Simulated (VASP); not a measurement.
**MnF2: hyperfine terms and field gradients**

Wanted: contact terms and field gradients at the nuclei of MnF2. The start is a cell from a database of measured crystal structures.

Calculated with VASP 6.6.1; PBE, DFT+U (Mn d 3.5 eV), spin-polarised from a ferromagnetic start; plane waves and PAW (Mn_pv, F), in the first sound run; inputs show where later runs differ.

### Step 1. Set-up

It takes space group P4_2/mnm (No. 136, tetragonal). The conventional cell has a = 4.874 Å, b = 4.874 Å, c = 3.311 Å, α = 90.00°, β = 90.00°, γ = 90.00°. Nearest to Mn lie 6 F at 2.10 to 2.13 Å. F has 3 Mn at 2.10 to 2.13 Å nearest. Farther neighbours and most contacts between anions are not listed.

As a file:

```
Mn F
1.0
     4.87380    0.00000    0.00000
     0.00000    4.87380    0.00000
     0.00000    0.00000    3.31070
Mn F
2 4
Direct
  0.50000 0.50000 0.50000
  0.00000 0.00000 0.00000
  0.80530 0.19470 0.50000
  0.69470 0.69470 0.00000
  0.19470 0.80530 0.50000
  0.30530 0.30530 0.00000
```

### Step 2. Local probes at PBE

Field gradients probe the charge near the nuclei, so LASPH is on and the cutoff is at least 1.4 times the default of the data sets; this run is at PBE. LHYPERFINE adds the spin density at the nuclei, with NGYROMAG = 1 for all, so that values scale to any isotope.

INCAR

```
SYSTEM = MnF2
PREC = Accurate
ENCUT = 560
EDIFF = 1E-07
NELM = 100
ISMEAR = -1
SIGMA = 0.05
LREAL = .FALSE.
ALGO = Normal
GGA = PE
NBANDS = 41
ISPIN = 2
MAGMOM = 4 4 0 0 0 0
LDAU = .TRUE.
LDAUTYPE = 2
LDAUL = 2 -1
LDAUU = 3.5 0
LDAUJ = 0 0
LDAUPRINT = 1
LASPH = .TRUE.
LMAXMIX = 4
LORBIT = 11
LWAVE = .FALSE.
LCHARG = .FALSE.
KPAR = 4
LEFG = .TRUE.
ICORELEVEL = 1
LHYPERFINE = .TRUE.
NGYROMAG = 1 1
```

POSCAR

```
MnF2
1.0
    4.8738000000      0.0000000000      0.0000000000
    0.0000000000      4.8738000000      0.0000000000
    0.0000000000      0.0000000000      3.3107000000
Mn F
2 4
Direct
    0.5000000000      0.5000000000      0.5000000000
    0.0000000000      0.0000000000      0.0000000000
    0.8053000000      0.1947000000      0.5000000000
    0.6947000000      0.6947000000      0.0000000000
    0.1947000000      0.8053000000      0.5000000000
    0.3053000000      0.3053000000      0.0000000000
```

KPOINTS

```
Automatic mesh
0
Gamma
6 6 8
0 0 0
```

PAW data sets: Mn_pv and F (PBE family, release 64).

The run is started by

```
$ mpirun -np 4 vasp_std
```

Log:

```text
[banner, memory and clock lines left out]
running    4 mpi-ranks, on    1 nodes
 distrk:  each k-point on    1 cores,    4 groups
 distr:  one band on    1 cores,    1 groups

 POSCAR found type information on POSCAR MnF
 POSCAR found :  2 types and       6 ions
 LDA part: xc-table for (Slater+PW92), standard interpolation
 POSCAR, INCAR and KPOINTS ok, starting setup
 FFT: planning ... GRIDC
 FFT: planning ... GRID_SOFT
 FFT: planning ... GRID
 WAVECAR not read
 entering main loop
       N       E                     dE             d eps       ncg     rms          rms(c)
DAV:   1     0.704574330387E+03    0.70457E+03   -0.31137E+04  8312   0.158E+03
DAV:   2     0.259465693211E+02   -0.67863E+03   -0.62936E+03  8567   0.466E+02
DAV:   3    -0.370101443984E+02   -0.62957E+02   -0.62088E+02  9440   0.154E+02
DAV:   4    -0.380858011168E+02   -0.10757E+01   -0.10741E+01  8721   0.215E+01
DAV:   5    -0.380977194766E+02   -0.11918E-01   -0.11918E-01  9341   0.229E+00    0.226E+01
DAV:   6    -0.368932720098E+02    0.12044E+01   -0.16231E+01  9101   0.313E+01    0.172E+01
DAV:   7    -0.377611320954E+02   -0.86786E+00   -0.17699E+00  8570   0.114E+01    0.108E+01
DAV:   8    -0.375073307016E+02    0.25380E+00   -0.22824E-01  9105   0.497E+00    0.700E+00
DAV:   9    -0.379756165925E+02   -0.46829E+00   -0.75286E-02  8991   0.286E+00    0.783E-01
DAV:  10    -0.379757216126E+02   -0.10502E-03   -0.12536E-02  8972   0.790E-01    0.222E-01
DAV:  11    -0.379759654835E+02   -0.24387E-03   -0.16783E-03  8660   0.231E-01    0.888E-02
DAV:  12    -0.379761759302E+02   -0.21045E-03   -0.11986E-04  8485   0.887E-02    0.394E-02
DAV:  13    -0.379762395618E+02   -0.63632E-04   -0.31950E-05  8484   0.356E-02    0.197E-02
DAV:  14    -0.379762456867E+02   -0.61249E-05   -0.54675E-06  8878   0.151E-02    0.106E-02
DAV:  15    -0.379762469806E+02   -0.12939E-05   -0.17300E-06  8553   0.994E-03    0.314E-03
DAV:  16    -0.379762470223E+02   -0.41728E-07   -0.19761E-07  7292   0.353E-03
ion   1
     0.0000000    -1.0589425     0.0000000     0.6776947     0.0000000    -0.0000000
     0.0000442    -1.0589425     0.0000000     0.6776947     0.0000000    -0.0000000
     0.0000608    -1.0589424     0.0000000     0.6776947     0.0000000    -0.0000000
     0.0000838    -1.0589424     0.0000000     0.6776946     0.0000000    -0.0000000
     0.0001154    -1.0589424     0.0000000     0.6776946     0.0000000    -0.0000000

     0.0000000   -15.5577203     0.0000000    12.0619279     0.0000000    -0.0000000
     0.0000442   -15.5575109     0.0000000    12.0617569     0.0000000    -0.0000000
     0.0000608   -15.5573854     0.0000000    12.0616546     0.0000000    -0.0000000
     0.0000838   -15.5571773     0.0000000    12.0614850     0.0000000    -0.0000000
     0.0001154   -15.5568342     0.0000000    12.0612054     0.0000000    -0.0000000

ion   2
     0.0000000     1.0589425     0.0000000     0.6776947     0.0000000     0.0000000
     0.0000442     1.0589425     0.0000000     0.6776947     0.0000000     0.0000000
     0.0000608     1.0589424     0.0000000     0.6776947     0.0000000     0.0000000
     0.0000838     1.0589424     0.0000000     0.6776946     0.0000000     0.0000000
     0.0001154     1.0589424     0.0000000     0.6776946     0.0000000     0.0000000

     0.0000000    15.5577203     0.0000000    12.0619279     0.0000000    -0.0000000
     0.0000442    15.5575109     0.0000000    12.0617569     0.0000000    -0.0000000
     0.0000608    15.5573854     0.0000000    12.0616546     0.0000000    -0.0000000
     0.0000838    15.5571773     0.0000000    12.0614850     0.0000000    -0.0000000
     0.0001154    15.5568342     0.0000000    12.0612054     0.0000000    -0.0000000

ion   3
     0.0000000     9.9660263     0.0000000    -3.6446641     0.0000000    -0.0000000
     0.0000310     9.9660262     0.0000000    -3.6446640     0.0000000    -0.0000000
     0.0000427     9.9660261     0.0000000    -3.6446640     0.0000000    -0.0000000
     0.0000588     9.9660260     0.0000000    -3.6446640     0.0000000    -0.0000000
     0.0000810     9.9660256     0.0000000    -3.6446638     0.0000000    -0.0000000

     0.0000000    42.4867406     0.0000000   -14.9435975     0.0000000    -0.0000000
     0.0000310    42.4867238     0.0000000   -14.9435917     0.0000000    -0.0000000
     0.0000427    42.4867127     0.0000000   -14.9435878     0.0000000    -0.0000000
     0.0000588    42.4866940     0.0000000   -14.9435813     0.0000000    -0.0000000
     0.0000810    42.4866625     0.0000000   -14.9435704     0.0000000    -0.0000000

ion   4
     0.0000000    -9.9660263     0.0000000    -3.6446641     0.0000000    -0.0000000
     0.0000310    -9.9660262     0.0000000    -3.6446640     0.0000000    -0.0000000
     0.0000427    -9.9660261     0.0000000    -3.6446640     0.0000000    -0.0000000
     0.0000588    -9.9660260     0.0000000    -3.6446640     0.0000000    -0.0000000
     0.0000810    -9.9660256     0.0000000    -3.6446638     0.0000000    -0.0000000

     0.0000000   -42.4867406     0.0000000   -14.9435975     0.0000000    -0.0000000
     0.0000310   -42.4867238     0.0000000   -14.9435917     0.0000000    -0.0000000
     0.0000427   -42.4867127     0.0000000   -14.9435878     0.0000000    -0.0000000
     0.0000588   -42.4866940     0.0000000   -14.9435813     0.0000000    -0.0000000
     0.0000810   -42.4866625     0.0000000   -14.9435704     0.0000000    -0.0000000

ion   5
     0.0000000     9.9660263     0.0000000    -3.6446641     0.0000000    -0.0000000
     0.0000310     9.9660262     0.0000000    -3.6446640     0.0000000    -0.0000000
     0.0000427     9.9660261     0.0000000    -3.6446640     0.0000000    -0.0000000
     0.0000588     9.9660260     0.0000000    -3.6446640     0.0000000    -0.0000000
     0.0000810     9.9660256     0.0000000    -3.6446638     0.0000000    -0.0000000

     0.0000000    42.4867406     0.0000000   -14.9435975     0.0000000    -0.0000000
     0.0000310    42.4867238     0.0000000   -14.9435917     0.0000000    -0.0000000
     0.0000427    42.4867127     0.0000000   -14.9435878     0.0000000    -0.0000000
     0.0000588    42.4866940     0.0000000   -14.9435813     0.0000000    -0.0000000
     0.0000810    42.4866625     0.0000000   -14.9435704     0.0000000    -0.0000000

ion   6
     0.0000000    -9.9660263     0.0000000    -3.6446641     0.0000000    -0.0000000
     0.0000310    -9.9660262     0.0000000    -3.6446640     0.0000000    -0.0000000
     0.0000427    -9.9660261     0.0000000    -3.6446640     0.0000000    -0.0000000
     0.0000588    -9.9660260     0.0000000    -3.6446640     0.0000000    -0.0000000
     0.0000810    -9.9660256     0.0000000    -3.6446638     0.0000000    -0.0000000

     0.0000000   -42.4867406     0.0000000   -14.9435975     0.0000000    -0.0000000
     0.0000310   -42.4867238     0.0000000   -14.9435917     0.0000000    -0.0000000
     0.0000427   -42.4867127     0.0000000   -14.9435878     0.0000000    -0.0000000
     0.0000588   -42.4866940     0.0000000   -14.9435813     0.0000000    -0.0000000
     0.0000810   -42.4866625     0.0000000   -14.9435704     0.0000000    -0.0000000

   1 F= -.37976247E+02 E0= -.37976247E+02  d E =-.303885E-10  mag=    10.0000
```

Wall time 61 s (4 MPI ranks of Intel Xeon 6975P-C (Granite Rapids), shared host); peak memory 1.6 GiB; 3.6 min of CPU time.

Lines that name or quote the potential files are left out of all logs, and their timing lines are given in words.

(Continued in part 2 of 4.)

[Lines on the potential files, build, host, timing and source positions are cut from VASP's logs without a mark.]

[Logs are printed without paths, hosts, clocks, repeated set-up lines and the standing remarks that a program may print on its own settings, such as how far it seeks lower states.]

[Hosts, paths, dates, database ids (printed as entryN), source tags and the programs' standing remarks are cut or masked in the printed files.]
